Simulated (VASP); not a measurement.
# SrTl2 (P1) in VASP: single point with PBE

Aim: the single point of SrTl2 with PBE.

Program: VASP 6.6.1. These are calculated values, not measurements. Logs are shortened: lines on timing, memory, paths and dates and some standing lists are left out, and cuts for length are marked.

**1. The cell of the first run**

The typed cell holds 6 atoms: a = 5.111 Å, b = 5.091 Å, c = 8.282 Å, α = 89.81°, β = 89.05°, γ = 59.70°.

**2. Single point, PBE**

Input file INCAR:

```
PREC = Accurate
ENCUT = 500
EDIFF = 1E-6
ISMEAR = 0
SIGMA = 0.0813
LREAL = F
LASPH = T
NELM = 120
ALGO = Normal
ISIF = 2
LWAVE = F
LCHARG = T
GGA = PE
LELF = T
LVHAR = T
NBANDS = 45
GGA_COMPAT = F
```

Input file KPOINTS:

```
Automatic mesh
0
Gamma
  4 4 2
  0 0.5 0.5
```

Input file POSCAR:

```
SrTl2
1.0
    2.5490580000      4.4298760000      0.0422740000
   -2.5288260000      4.4181950000      0.0085890000
    0.0545520000      0.0475560000      8.2820970000
Tl Sr
4 2
Direct
    0.3551480000      0.3311910000      0.4452300000
    0.6033920000      0.6686640000      0.9585000000
    0.3328480000      0.3394370000      0.0605790000
    0.6433950000      0.6371120000      0.5603410000
    0.0309080000      0.9442190000      0.2496020000
    0.9894180000      0.0136310000      0.7474940000
```

Potentials or basis: VASP PAW PBE potentials, release 64 (Tl_d, Sr_sv).

Command:

```sh
cat potpaw_PBE.64/Tl_d/POTCAR potpaw_PBE.64/Sr_sv/POTCAR > POTCAR
mpirun -np 1 vasp_std > vasp.out
```

OUTCAR:

```text
PREC = Accurate
   ENCUT = 500
   EDIFF = 1E-6
   ISMEAR = 0
   LREAL = F
   LASPH = T
   NELM = 120
   ISIF = 2
   GGA = PE

 ion  position               nearest neighbor table
   1  0.355  0.331  0.445-   4 2.81   5 3.15   3 3.19   4 3.21   4 3.28   5 3.38   5 3.56   6 3.79
                             6 3.90   6 3.90
   2  0.603  0.669  0.959-   3 2.78   3 3.08   6 3.25   4 3.30   3 3.35   6 3.37   5 3.46   6 3.66
                             5 3.98   5 4.02
   3  0.333  0.339  0.061-   2 2.78   5 3.08   2 3.08   1 3.19   2 3.35   5 3.45   5 3.49   6 3.86
                             6 3.95   6 3.96
   4  0.643  0.637  0.560-   1 2.81   6 3.16   1 3.21   6 3.26   1 3.28   2 3.30   6 3.57   5 3.76
                             5 3.98   5 3.99
   5  0.031  0.944  0.250-   3 3.08   1 3.15   1 3.38   3 3.45   2 3.46   3 3.49   1 3.56   4 3.76
                             4 3.98   2 3.98   4 3.99   2 4.02   6 4.13   6 4.17
   6  0.989  0.014  0.747-   4 3.16   2 3.25   4 3.26   2 3.37   4 3.57   2 3.66   1 3.79   3 3.86
                             1 3.90   1 3.90   3 3.95   3 3.96   5 4.13   5 4.17

  Warning from LATTYP: Got some problem with cell dimensions!
  Tried to take original basis but could not verify dimensions!
  LATTYP: Found a triclinic cell.
 ALAT       =     5.1110943206
 B/A-ratio  =     0.9935267954
 C/A-ratio  =     1.6204774689
 COS(alpha) =     0.0132327837
 COS(beta)  =     0.0165321161
 COS(gamma) =     0.5007666711

  Lattice vectors:

 A1 = (  -2.5490580000,  -4.4298760000,  -0.0422740000)
 A2 = (  -5.0778840000,  -0.0116810000,  -0.0336850000)
 A3 = (  -0.0545520000,  -0.0475560000,  -8.2820970000)

Analysis of symmetry for initial positions (statically):
=====================================================================
 Subroutine PRICEL returns:
 Original cell was already a primitive cell.

 Routine SETGRP: Setting up the symmetry group for a
 triclinic supercell.

 Subroutine GETGRP returns: Found  1 space group operations
 (whereof  1 operations were pure point group operations)
 out of a pool of  2 trial point group operations.

The static configuration has the point symmetry C_1 .

Analysis of symmetry for dynamics (positions and initial velocities):
=====================================================================
 Subroutine PRICEL returns:
 Original cell was already a primitive cell.

 Routine SETGRP: Setting up the symmetry group for a
 triclinic supercell.

 Subroutine GETGRP returns: Found  1 space group operations
 (whereof  1 operations were pure point group operations)
 out of a pool of  2 trial point group operations.

The dynamic configuration has the point symmetry C_1 .

 Subroutine INISYM returns: Found  1 space group operations
 (whereof  1 operations are pure point group operations),
 and found     1 'primitive' translations

----------------------------------------------------------------------------------------

                                     Primitive cell

  volume of cell :     186.0399

  direct lattice vectors                    reciprocal lattice vectors
     2.549058000  4.429876000  0.042274000     0.196686329  0.112580405 -0.001941961
    -2.528826000  4.418195000  0.008589000    -0.197197731  0.113466176  0.000647364
     0.054552000  0.047556000  8.282097000    -0.000799434 -0.000692311  0.120751608

  length of vectors
     5.111094321  5.090725073  8.282413188     0.226635458  0.227512499  0.120756239

  position of ions in fractional coordinates (direct lattice)
     0.355148000  0.331191000  0.445230000
     0.603392000  0.668664000  0.958500000
     0.332848000  0.339437000  0.060579000
     0.643395000  0.637112000  0.560341000
     0.030908000  0.944219000  0.249602000
     0.989418000  0.013631000  0.747494000

  ion indices of the primitive-cell ions
   primitive index   ion index
                 1           1
                 2           2
                 3           3
                 4           4
                 5           5
                 6           6

----------------------------------------------------------------------------------------

 KPOINTS: Automatic mesh

Automatic generation of k-mesh.
 Grid dimensions read from file:
 generate k-points for:    4    4    2

 Generating k-lattice:

  Cartesian coordinates                     Fractional coordinates (reciprocal lattice)
     0.049171582  0.028145101 -0.000485490     0.250000000 -0.000000000  0.000000000
    -0.049299433  0.028366544  0.000161841    -0.000000000  0.250000000 -0.000000000
    -0.000399717 -0.000346155  0.060375804     0.000000000  0.000000000  0.500000000

  Length of vectors
     0.056658864  0.056878125  0.060378120

  Shift w.r.t. Gamma in fractional coordinates (k-lattice)
     0.000000000  0.500000000  0.500000000

 Subroutine IBZKPT returns following result:
 ===========================================

 Found     16 irreducible k-points:

 Following reciprocal coordinates:
            Coordinates               Weight
 -0.000000  0.125000  0.250000      2.000000
  0.250000  0.125000  0.250000      2.000000
  0.500000  0.125000  0.250000      2.000000
 -0.250000  0.125000  0.250000      2.000000
 -0.000000  0.375000  0.250000      2.000000
  0.250000  0.375000  0.250000      2.000000
[... 8 lines left out ...]
  0.500000 -0.125000  0.250000      2.000000
 -0.250000 -0.125000  0.250000      2.000000
   k-points           NKPTS =     16   k-points in BZ     NKDIM =     16   number of bands    NBANDS=     45
   number of dos      NEDOS =    301   number of ions     NIONS =      6
   total plane-waves  NPLWV =  96000
   dimension x,y,z NGX =    40 NGY =   40 NGZ =   60
   dimension x,y,z NGXF=    80 NGYF=   80 NGZF=  120
   ions per type =               4   2
   NGX,Y,Z   is equivalent  to a cutoff of  13.01, 13.06, 12.04 a.u.
   NGXF,Y,Z  is equivalent  to a cutoff of  26.02, 26.13, 24.09 a.u.
 SYSTEM =  unknown system
   PREC   = accura    normal or accurate (medium, high low for compatibility)
   ISTART =      0    job   : 0-new  1-cont  2-samecut
   ICHARG =      2    charge: 1-file 2-atom 10-const
   ISPIN  =      1    spin polarized calculation?
   LNONCOLLINEAR =      F non collinear calculations
   LSORBIT =      F    spin-orbit coupling
   LASPH  =      T    aspherical Exc in radial PAW
   ENCUT  =  500.0 eV  36.75 Ry    6.06 a.u.   9.32  9.28 15.10*2*pi/ulx,y,z
   NELM   =    120;   NELMIN=  2; NELMDL= -5     # of ELM steps
   EDIFF  = 0.1E-05   stopping-criterion for ELM
   LREAL  =      F    real-space projection
   EDIFFG = 0.1E-04   stopping-criterion for IOM
   NSW    =      0    number of steps for IOM
   IBRION =     -1    ionic relax: 0-MD 1-quasi-New 2-CG
   NFREE  =      0    steps in history (QN), initial steepest desc. (CG)
   ISIF   =      2    stress and relaxation
   ISYM   =      2    0-nonsym 1-usesym 2-fastsym
   POTIM  = 0.5000    time-step for ionic-motion
   TEBEG  =    0.0;   TEEND  =   0.0 temperature during run
   PSTRESS=    0.0 pullay stress
   NELECT =      72.0000    total number of electrons
   NUPDOWN=      -1.0000    fix difference up-down
   EMIN   =  10.00;   EMAX   =-10.00  energy-range for DOS
   EFERMI =   0.00;   METHOD = LEGACY
   ISMEAR =     0;   SIGMA  =   0.08  broadening in eV -4-tet -1-fermi 0-gaus
   EFERMI_NEDOS =   21; number of points for ismear=-14 and -15
   IALGO  =     38    algorithm
   IMIX   =      4    mixing-type and parameters
     AMIX     =   0.40;   BMIX     =  1.00
     AMIX_MAG =   1.60;   BMIX_MAG =  1.00
  volume/ion in A,a.u.               =      31.01       209.24
  Fermi-wavevector in a.u.,A,eV,Ry     =   1.193027  2.254494 19.365355  1.423313
  Thomas-Fermi vector in A             =   2.329051
   LORBIT       =      0    0 simple, 1 ext, 2 COOP (PROOUT), +10 PAW based schemes
   GGA     = PE    functional components
   LHFCALC =     F    Hartree Fock is set to
   AEXX    =    0.0000 exact exchange contribution
   IVDW    =     0    specifies the selected vdW correction
   LEPSILON=     F    determine dielectric tensor
   LRPA    =     F    only Hartree local field effects (RPA)
 non-spin polarized calculation
 Gauss-broadening in eV      SIGMA  =   0.08
  energy-cutoff  :      500.00
  volume of cell :      186.04
 maximum number of plane-waves:      4733
 NGX is ok and might be reduce to    40
   NGX = 19   NGY = 19   NGZ = 31

 number of electron      72.0000004 magnetization

 Free energy of the ion-electron system (eV)
  ---------------------------------------------------
  ext. energy  EPLUGINS =         0.00000000
  ---------------------------------------------------
  free energy    TOTEN  =       -13.42955119 eV

  energy without entropy =      -13.42909972  energy(sigma->0) =      -13.42932545

 E-fermi :   5.3434     XC(G=0):  -9.5347

 val. band max:        5.2133208635   @ k =  -0.0000   0.3750   0.2500
 cond. band min:       5.4753054594   @ k =  -0.0000  -0.1250   0.2500
 fundamental gap:      0.2619845959
 Fermi energy:         5.3434265348

 k-point     1 :      -0.0000    0.1250    0.2500
  band No.  band energies     occupation
      1     -30.7458      2.00000
      2     -30.6743      2.00000
      3     -12.8518      2.00000
      4     -12.8194      2.00000
      5     -12.7857      2.00000
      6     -12.7760      2.00000
[... 37 lines left out ...]
     44       8.3529      0.00000
     45       8.9270      0.00000

 k-point     2 :       0.2500    0.1250    0.2500
  band No.  band energies     occupation
      1     -30.7456      2.00000
      2     -30.6741      2.00000
      3     -12.8493      2.00000
      4     -12.8229      2.00000
      5     -12.7855      2.00000
      6     -12.7817      2.00000
[... 37 lines left out ...]
     44       8.9342      0.00000
     45       9.1804      0.00000

 k-point     3 :       0.5000    0.1250    0.2500
  band No.  band energies     occupation
      1     -30.7451      2.00000
      2     -30.6735      2.00000
      3     -12.8587      2.00000
      4     -12.8269      2.00000
      5     -12.7991      2.00000
      6     -12.7873      2.00000
[... 37 lines left out ...]
     44       8.9675      0.00000
     45       9.3915      0.00000

 k-point     4 :      -0.2500    0.1250    0.2500
  band No.  band energies     occupation
      1     -30.7453      2.00000
      2     -30.6737      2.00000
      3     -12.8586      2.00000
      4     -12.8252      2.00000
      5     -12.8003      2.00000
      6     -12.7810      2.00000
[... 517 lines left out ...]
     44       8.8692      0.00000
     45       9.1466      0.00000

 k-point    15 :       0.5000   -0.1250    0.2500
  band No.  band energies     occupation
      1     -30.7451      2.00000
      2     -30.6735      2.00000
      3     -12.8596      2.00000
      4     -12.8252      2.00000
      5     -12.7997      2.00000
      6     -12.7873      2.00000
[... 37 lines left out ...]
     44       8.9700      0.00000
     45       9.3945      0.00000

 k-point    16 :      -0.2500   -0.1250    0.2500
  band No.  band energies     occupation
      1     -30.7456      2.00000
      2     -30.6741      2.00000
      3     -12.8505      2.00000
      4     -12.8203      2.00000
      5     -12.7853      2.00000
      6     -12.7828      2.00000
[... 37 lines left out ...]
     44       8.8433      0.00000
     45       9.1719      0.00000

------------------------ aborting loop because EDIFF is reached ----------------------------------------

  FORCE on cell =-STRESS in cart. coord.  units (eV):
  Direction    XX          YY          ZZ          XY          YZ          ZX
  --------------------------------------------------------------------------------------
  -------------------------------------------------------------------------------------
  Total        4.4957318      5.1978418      3.8944120     -0.4170075     -0.3147384     -0.2949157
  in kB       38.7172771     44.7638536     33.5387061     -3.5912717     -2.7105299     -2.5398164
  external PRESSURE =      39.0066123 kB  Pullay stress =       0.0000000 kB

 VOLUME and BASIS-vectors are now :
 -----------------------------------------------------------------------------
  energy-cutoff  :      500.00
  volume of cell :      186.04
      direct lattice vectors                 reciprocal lattice vectors
     2.549058000  4.429876000  0.042274000     0.196686329  0.112580405 -0.001941961
    -2.528826000  4.418195000  0.008589000    -0.197197731  0.113466176  0.000647364
     0.054552000  0.047556000  8.282097000    -0.000799434 -0.000692311  0.120751608

 POSITION                                       TOTAL-FORCE (eV/Angst)
 -----------------------------------------------------------------------------------
      0.09206      3.05770      3.70530         0.231403     -1.480949      0.272450
     -0.10057      5.67282      7.96964         0.536623      1.524197     -0.205953
     -0.00662      2.97706      0.51871         0.272512     -1.511622     -0.275387
      0.05947      5.69169      4.67347        -0.085695      1.526062     -0.191942
     -2.29536      4.32053      2.07664        -1.006454      0.544136      0.235025
      2.52839      4.47877      6.23276         0.051611     -0.601824      0.165808
 -----------------------------------------------------------------------------------
    total drift:                                0.000070     -0.000103      0.000534

  FREE ENERGIE OF THE ION-ELECTRON SYSTEM (eV)
  ---------------------------------------------------
  free  energy   TOTEN  =       -13.4295511891 eV

  energy  without entropy=      -13.4290997150  energy(sigma->0) =      -13.42932545
```

Wall time 2.8 min (1 thread of Intel Xeon 8481C, shared host); peak memory 0.34 GiB.

Results:

* Free energy: -13.4296 eV
* Pressure: 3.9 GPa
* Largest force: 1.629 eV/Å
* Band gap on the k mesh: zero (bands 36 and 37 overlap by 0.41 eV)

Forces on the atoms (eV/Å):
```
Tl   0.231 -1.481  0.272
Tl   0.537  1.524 -0.206
Tl   0.273 -1.512 -0.275
Tl  -0.086  1.526 -0.192
Sr  -1.006  0.544  0.235
Sr   0.052 -0.602  0.166
```

Stress tensor (GPa, compression positive):
```
 3.87 -0.36 -0.25
-0.36  4.48 -0.27
-0.25 -0.27  3.35
```

Caveat: the k points lie up to 0.38 Å⁻¹ apart; spin-orbit coupling is left out, which moves the levels of the heavy elements; forces of over 1 eV/Å act on the atoms, so gaps and moduli don't describe the material at rest.

The gap in the log of VASP goes by the Fermi energy; the results here count the filled bands.